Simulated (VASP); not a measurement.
# MnO2 (Pyrolusite): structure and properties in VASP, part 8 of 16

Wanted: the relaxed cell of MnO2 (Pyrolusite) and its properties. The start is a cell from a database of measured crystal structures.

VASP 6.6.1, plane waves and PAW; the level of theory is named at each step.

Still holding for the runs below: The magnetic order is the lowest of the few collinear ones that converged above; longer or canted patterns were not tried.

So far, gap on the k-mesh (eV): step 2 (magnetic order: ferromagnetic) 0.127; step 3 (magnetic order: antiferromagnetic within the cell) 0.376; step 6 (magnetic order: antiferromagnetic, q = (1/2, 1/2, 0)) 0.251; step 8 (full relaxation (r2SCAN + rVV10)) 0.383.

**9. Second relaxation**

Level of this step: r2SCAN with rVV10, spin-polarised from an antiferromagnetic start; plane waves and PAW (Mn_pv, O) (VASP).

A relaxation keeps the plane waves of the cell it began with, so it is repeated from the new cell, on a basis made for it.

The input, INCAR:

```
SYSTEM = MnO2
PREC = Accurate
ENCUT = 520
EDIFF = 1E-06
NELM = 100
ISMEAR = 0
SIGMA = 0.05
LREAL = .FALSE.
ALGO = Normal
METAGGA = R2SCAN
LUSE_VDW = .TRUE.
IVDW_NL = 2
BPARAM = 11.95
CPARAM = 0.0093
LASPH = .TRUE.
NBANDS = 34
ISPIN = 2
MAGMOM = 2.71 -2.71 -0.04 0.04 -0.04 0.04
LMAXMIX = 4
LORBIT = 11
LWAVE = .FALSE.
LCHARG = .FALSE.
KPAR = 8
IBRION = 2
NSW = 60
ISIF = 3
EDIFFG = -0.01
```

The input, POSCAR:

```
MnO2
1.0
    4.3755429971      0.0000000000      0.0000000000
    0.0000000000      4.3755429971      0.0000000000
    0.0000000000      0.0000000000      2.8621429780
Mn O
2 4
Direct
    0.0000000000      0.0000000000      0.0000000000
    0.5000000000      0.5000000000      0.5000000000
    0.3045473266      0.3045473266      0.0000000000
    0.1954526734      0.8045473266      0.5000000000
    0.6954526734      0.6954526734      0.0000000000
    0.8045473266      0.1954526734      0.5000000000
```

The input, KPOINTS:

```
Automatic mesh
0
Gamma
5 5 8
0 0 0
```

Potentials, in the order of the species: Mn_pv and O (PBE family, release 64).

The run is started by

```
mpirun -np 8 vasp_std
```

Log:

```text
[... set-up lines as in an earlier step ...]
 entering main loop
       N       E                     dE             d eps       ncg     rms          rms(c)
Total rVV10 correction in eV:      1.2076701    50.7297694
Total rVV10 correction in eV:      1.2076701    50.7297694
Total rVV10 correction in eV:      1.2076701    50.7297694
Total rVV10 correction in eV:      1.2076701    50.7297694
Total rVV10 correction in eV:      1.2076701    50.7297694
Total rVV10 correction in eV:      1.2076701    50.7297694
Total rVV10 correction in eV:      1.2076701    50.7297694
Total rVV10 correction in eV:      1.2076701    50.7297694
DAV:   1     0.626070152794E+03    0.62607E+03   -0.28331E+04  4184   0.181E+03
DAV:   2    -0.307812757080E+02   -0.65685E+03   -0.60337E+03  4430   0.530E+02
DAV:   3    -0.921898167976E+02   -0.61409E+02   -0.60213E+02  4290   0.174E+02
DAV:   4    -0.935186895179E+02   -0.13289E+01   -0.13240E+01  4500   0.262E+01
DAV:   5    -0.935359251583E+02   -0.17236E-01   -0.17223E-01  4400   0.317E+00    0.463E+01
Total rVV10 correction in eV:      1.2394203    50.7297660
Total rVV10 correction in eV:      1.2394203    50.7297660
Total rVV10 correction in eV:      1.2394203    50.7297660
Total rVV10 correction in eV:      1.2394203    50.7297660
Total rVV10 correction in eV:      1.2394203    50.7297660
Total rVV10 correction in eV:      1.2394203    50.7297660
Total rVV10 correction in eV:      1.2394203    50.7297660
Total rVV10 correction in eV:      1.2394203    50.7297660
DAV:   6    -0.682399240305E+02    0.25296E+02   -0.83084E+01  4596   0.110E+02    0.419E+01
Total rVV10 correction in eV:      1.2481472    50.7297668
Total rVV10 correction in eV:      1.2481472    50.7297668
Total rVV10 correction in eV:      1.2481472    50.7297668
Total rVV10 correction in eV:      1.2481472    50.7297668
Total rVV10 correction in eV:      1.2481472    50.7297668
Total rVV10 correction in eV:      1.2481472    50.7297668
Total rVV10 correction in eV:      1.2481472    50.7297668
Total rVV10 correction in eV:      1.2481472    50.7297668
DAV:   7    -0.658039479866E+02    0.24360E+01   -0.41796E+01  4146   0.911E+01    0.194E+01
Total rVV10 correction in eV:      1.2608391    50.7297662
Total rVV10 correction in eV:      1.2608391    50.7297662
Total rVV10 correction in eV:      1.2608391    50.7297662
Total rVV10 correction in eV:      1.2608391    50.7297662
Total rVV10 correction in eV:      1.2608391    50.7297662
Total rVV10 correction in eV:      1.2608391    50.7297662
Total rVV10 correction in eV:      1.2608391    50.7297662
Total rVV10 correction in eV:      1.2608391    50.7297662
DAV:   8    -0.642055739362E+02    0.15984E+01   -0.36135E+00  4260   0.234E+01    0.727E+00
Total rVV10 correction in eV:      1.2734704    50.7297662
Total rVV10 correction in eV:      1.2734704    50.7297662
Total rVV10 correction in eV:      1.2734704    50.7297662
Total rVV10 correction in eV:      1.2734704    50.7297662
Total rVV10 correction in eV:      1.2734704    50.7297662
Total rVV10 correction in eV:      1.2734704    50.7297662
Total rVV10 correction in eV:      1.2734704    50.7297662
Total rVV10 correction in eV:      1.2734704    50.7297662
DAV:   9    -0.642242502891E+02   -0.18676E-01   -0.91900E-01  4896   0.125E+01    0.371E+00
Total rVV10 correction in eV:      1.2768265    50.7297663
Total rVV10 correction in eV:      1.2768265    50.7297663
Total rVV10 correction in eV:      1.2768265    50.7297663
Total rVV10 correction in eV:      1.2768265    50.7297663
Total rVV10 correction in eV:      1.2768265    50.7297663
Total rVV10 correction in eV:      1.2768265    50.7297663
Total rVV10 correction in eV:      1.2768265    50.7297663
Total rVV10 correction in eV:      1.2768265    50.7297663
DAV:  10    -0.642286601130E+02   -0.44098E-02   -0.25503E-01  4238   0.505E+00    0.117E+00
Total rVV10 correction in eV:      1.2764940    50.7297662
Total rVV10 correction in eV:      1.2764940    50.7297662
Total rVV10 correction in eV:      1.2764940    50.7297662
Total rVV10 correction in eV:      1.2764940    50.7297662
Total rVV10 correction in eV:      1.2764940    50.7297662
Total rVV10 correction in eV:      1.2764940    50.7297662
Total rVV10 correction in eV:      1.2764940    50.7297662
Total rVV10 correction in eV:      1.2764940    50.7297662
DAV:  11    -0.642287546372E+02   -0.94524E-04   -0.21908E-02  4278   0.101E+00    0.518E-01
Total rVV10 correction in eV:      1.2764251    50.7297662
Total rVV10 correction in eV:      1.2764251    50.7297662
Total rVV10 correction in eV:      1.2764251    50.7297662
Total rVV10 correction in eV:      1.2764251    50.7297662
Total rVV10 correction in eV:      1.2764251    50.7297662
Total rVV10 correction in eV:      1.2764251    50.7297662
Total rVV10 correction in eV:      1.2764251    50.7297662
Total rVV10 correction in eV:      1.2764251    50.7297662
DAV:  12    -0.642289173222E+02   -0.16268E-03   -0.20933E-03  4308   0.344E-01    0.246E-01
Total rVV10 correction in eV:      1.2764170    50.7297662
Total rVV10 correction in eV:      1.2764170    50.7297662
Total rVV10 correction in eV:      1.2764170    50.7297662
Total rVV10 correction in eV:      1.2764170    50.7297662
Total rVV10 correction in eV:      1.2764170    50.7297662
Total rVV10 correction in eV:      1.2764170    50.7297662
Total rVV10 correction in eV:      1.2764170    50.7297662
Total rVV10 correction in eV:      1.2764170    50.7297662
DAV:  13    -0.642285892931E+02    0.32803E-03   -0.29788E-04  5044   0.314E-01    0.108E-01
Total rVV10 correction in eV:      1.2765343    50.7297662
Total rVV10 correction in eV:      1.2765343    50.7297662
Total rVV10 correction in eV:      1.2765343    50.7297662
Total rVV10 correction in eV:      1.2765343    50.7297662
Total rVV10 correction in eV:      1.2765343    50.7297662
Total rVV10 correction in eV:      1.2765343    50.7297662
Total rVV10 correction in eV:      1.2765343    50.7297662
Total rVV10 correction in eV:      1.2765343    50.7297662
DAV:  14    -0.642285655961E+02    0.23697E-04   -0.11744E-04  4356   0.125E-01    0.487E-02
Total rVV10 correction in eV:      1.2765511    50.7297662
Total rVV10 correction in eV:      1.2765511    50.7297662
Total rVV10 correction in eV:      1.2765511    50.7297662
Total rVV10 correction in eV:      1.2765511    50.7297662
Total rVV10 correction in eV:      1.2765511    50.7297662
Total rVV10 correction in eV:      1.2765511    50.7297662
Total rVV10 correction in eV:      1.2765511    50.7297662
Total rVV10 correction in eV:      1.2765511    50.7297662
DAV:  15    -0.642285742028E+02   -0.86067E-05   -0.27557E-05  4290   0.888E-02    0.115E-02
Total rVV10 correction in eV:      1.2765376    50.7297662
Total rVV10 correction in eV:      1.2765376    50.7297662
Total rVV10 correction in eV:      1.2765376    50.7297662
Total rVV10 correction in eV:      1.2765376    50.7297662
Total rVV10 correction in eV:      1.2765376    50.7297662
Total rVV10 correction in eV:      1.2765376    50.7297662
Total rVV10 correction in eV:      1.2765376    50.7297662
Total rVV10 correction in eV:      1.2765376    50.7297662
DAV:  16    -0.642285804448E+02   -0.62420E-05   -0.10293E-05  4246   0.245E-02    0.770E-03
Total rVV10 correction in eV:      1.2765344    50.7297662
Total rVV10 correction in eV:      1.2765344    50.7297662
Total rVV10 correction in eV:      1.2765344    50.7297662
Total rVV10 correction in eV:      1.2765344    50.7297662
Total rVV10 correction in eV:      1.2765344    50.7297662
Total rVV10 correction in eV:      1.2765344    50.7297662
Total rVV10 correction in eV:      1.2765344    50.7297662
Total rVV10 correction in eV:      1.2765344    50.7297662
DAV:  17    -0.642285766306E+02    0.38143E-05   -0.83187E-07  2202   0.125E-02    0.344E-03
Total rVV10 correction in eV:      1.2765342    50.7297662
Total rVV10 correction in eV:      1.2765342    50.7297662
Total rVV10 correction in eV:      1.2765342    50.7297662
Total rVV10 correction in eV:      1.2765342    50.7297662
Total rVV10 correction in eV:      1.2765342    50.7297662
Total rVV10 correction in eV:      1.2765342    50.7297662
Total rVV10 correction in eV:      1.2765342    50.7297662
Total rVV10 correction in eV:      1.2765342    50.7297662
DAV:  18    -0.642285784633E+02   -0.18327E-05   -0.40994E-07  2176   0.643E-03    0.135E-03
Total rVV10 correction in eV:      1.2765339    50.7297662
Total rVV10 correction in eV:      1.2765339    50.7297662
Total rVV10 correction in eV:      1.2765339    50.7297662
Total rVV10 correction in eV:      1.2765339    50.7297662
Total rVV10 correction in eV:      1.2765339    50.7297662
Total rVV10 correction in eV:      1.2765339    50.7297662
Total rVV10 correction in eV:      1.2765339    50.7297662
Total rVV10 correction in eV:      1.2765339    50.7297662
DAV:  19    -0.642285787673E+02   -0.30409E-06   -0.12647E-07  2168   0.295E-03
Total rVV10 correction in eV:      1.2765285    50.7297662
Total rVV10 correction in eV:      1.2765285    50.7297662
Total rVV10 correction in eV:      1.2765285    50.7297662
Total rVV10 correction in eV:      1.2765285    50.7297662
Total rVV10 correction in eV:      1.2765285    50.7297662
Total rVV10 correction in eV:      1.2765285    50.7297662
Total rVV10 correction in eV:      1.2765285    50.7297662
Total rVV10 correction in eV:      1.2765285    50.7297662
Total rVV10 correction in eV:      1.2765311    50.7297662
Total rVV10 correction in eV:      1.2765311    50.7297662
Total rVV10 correction in eV:      1.2765311    50.7297662
Total rVV10 correction in eV:      1.2765311    50.7297662
Total rVV10 correction in eV:      1.2765311    50.7297662
Total rVV10 correction in eV:      1.2765311    50.7297662
Total rVV10 correction in eV:      1.2765311    50.7297662
Total rVV10 correction in eV:      1.2765311    50.7297662
   1 F= -.64228579E+02 E0= -.64228579E+02  d E =-.642286E+02  mag=    -0.0000
 curvature:   0.00 expect dE= 0.000E+00 dE for cont linesearch  0.000E+00
 trial: gam= 0.00000 g(F)=  0.142E-05 g(S)=  0.395E-05 ort = 0.000E+00 (trialstep = 0.100E+01)
 search vector abs. value=  0.537E-05
 reached required accuracy - stopping structural energy minimisation
```

Wall time 75 s (8 MPI ranks of Intel Xeon Platinum 8488C (Sapphire Rapids), shared host); peak memory 3.2 GiB; 9.8 min of CPU time.

From OUTCAR (step 9):

```text
   ENCUT  =  520.0 eV  38.22 Ry    6.18 a.u.   8.14  8.14  5.32*2*pi/ulx,y,z

   NELECT =      50.0000    total number of electrons

 E-fermi :   5.1760

 spin component 1
 k-point     1 :       0.0000    0.0000    0.0000
  band No.  band energies     occupation
    ...
     21       3.0503      1.00000
     22       3.5379      1.00000
     23       4.0715      1.00000
     24       4.1507      1.00000
     25       4.7422      1.00000
     26       5.3651      0.00000
     27       6.1079      0.00000
     28       6.8171      0.00000
     29       7.7910      0.00000
     30       8.7965      0.00000
    ...

 k-point     2 :       0.2000    0.0000    0.0000
  band No.  band energies     occupation
    ...
     21       2.7671      1.00000
     22       3.4714      1.00000
     23       3.6709      1.00000
     24       3.9729      1.00000
     25       4.5690      1.00000
     26       6.0798      0.00000
     27       6.3921      0.00000
     28       6.9908      0.00000
     29       7.7550      0.00000
     30       8.6059      0.00000
    ...

  Total        0.0086572      0.0086572      0.0184748      0.0000000      0.0000000      0.0000000
  in kB        0.2531244      0.2531244      0.5401760      0.0000000      0.0000000      0.0000000
  external PRESSURE =       0.3488083 kB  Pullay stress =       0.0000000 kB

 POSITION                                       TOTAL-FORCE (eV/Angst)
 -----------------------------------------------------------------------------------
      0.00000      0.00000      0.00000         0.000000     -0.000000     -0.000000
      2.18777      2.18777      1.43107         0.000000     -0.000000     -0.000000
      1.33256      1.33256      0.00000        -0.001916     -0.001916     -0.000000
      0.85521      3.52033      1.43107         0.001916     -0.001916     -0.000000
      3.04298      3.04298      0.00000         0.001916      0.001916      0.000000
      3.52033      0.85521      1.43107        -0.001916      0.001916      0.000000
 -----------------------------------------------------------------------------------
    total drift:                                0.000000      0.000000      0.000000

  FREE ENERGIE OF THE ION-ELECTRON SYSTEM (eV)
  ---------------------------------------------------
  free  energy   TOTEN  =       -64.2285787673 eV

  energy  without entropy=      -64.2285787672  energy(sigma->0) =      -64.22857877

[... 7 parts as in an earlier step ...]

[... 14 further parts left out ...]
```

Little changed from the start: no atom moved by 0.005 Å and no cell edge by 0.1 %.

Numbers from this step:

```yaml
free_energy_toten: -64.2286 eV
pressure: 0.03488 GPa
scf_cycles_over_all_ionic_steps: 19
```

It ends with a largest force of 0.003 eV/Å and a pressure of 0.03 GPa. The volume moved by under 0.01 %: the run met its threshold at the first step.

(Part 8 of 16 ends here.)

[Lines on the potential files, build, host, timing and source positions are cut from VASP's logs without a mark.]

[Logs are printed without paths, hosts, clocks, repeated set-up lines and the standing remarks that a program may print on its own settings, such as how far it seeks lower states.]

[Hosts, paths, dates, database ids (printed as entryN), source tags and the programs' standing remarks are cut or masked in the printed files.]

[A measured line is paired with the nearest computed mode of its activity, which favours agreement.]

[In band tables of VASP the shares of atoms and orbitals are scaled to a sum of 1 inside the atoms' spheres.]
